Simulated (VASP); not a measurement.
Here is the system:

```
Ni3Si
1.0
    3.46374     0.00000     0.00000
    0.00000     3.46374     0.00000
    0.00000     0.00000     3.46374
Si Ni
1 3
Direct
  0.98805   0.00021   0.99477
  0.00453   0.49602   0.50174
  0.50157   0.99462   0.50600
  0.50585   0.50915   0.99749
```

Level of theory: PBE GGA, VASP's PBE PAW potentials (set 64) (plane waves; VASP 6.6.1). Settings: 300 eV cut-off, 7×7×7 Γ-centred mesh, Fermi-Dirac smearing of 0.10 eV, potentials Si Ni.

At this cut-off the stress carries a Pulay error, which pulls relaxed volumes low.

Problem. Which forces act on the atoms, in eV/Å?

Solution. 
```json
[
 {"atom": "Si1", "Fx": "0.354", "Fy": "0.073", "Fz": "0.219"},
 {"atom": "Ni2", "Fx": "-0.009", "Fy": "-0.017", "Fz": "-0.204"},
 {"atom": "Ni3", "Fx": "-0.102", "Fy": "0.399", "Fz": "-0.351"},
 {"atom": "Ni4", "Fx": "-0.242", "Fy": "-0.455", "Fz": "0.336"}
]
```

Problem. Give the stress tensor in GPa (positive for a compressed cell).

Solution. 
```
 8.63   0.18   0.17
 0.18   8.73  -0.25
 0.17  -0.25   8.73
```
The pressure is its mean diagonal, 8.70 GPa.

The structure comes from a computed database's SiNi3 entry; how it stands against other phases isn't given here. The cell was not relaxed at this level, atoms are displaced from their ideal sites. The run is not spin-polarised, so no magnetic state was tried.
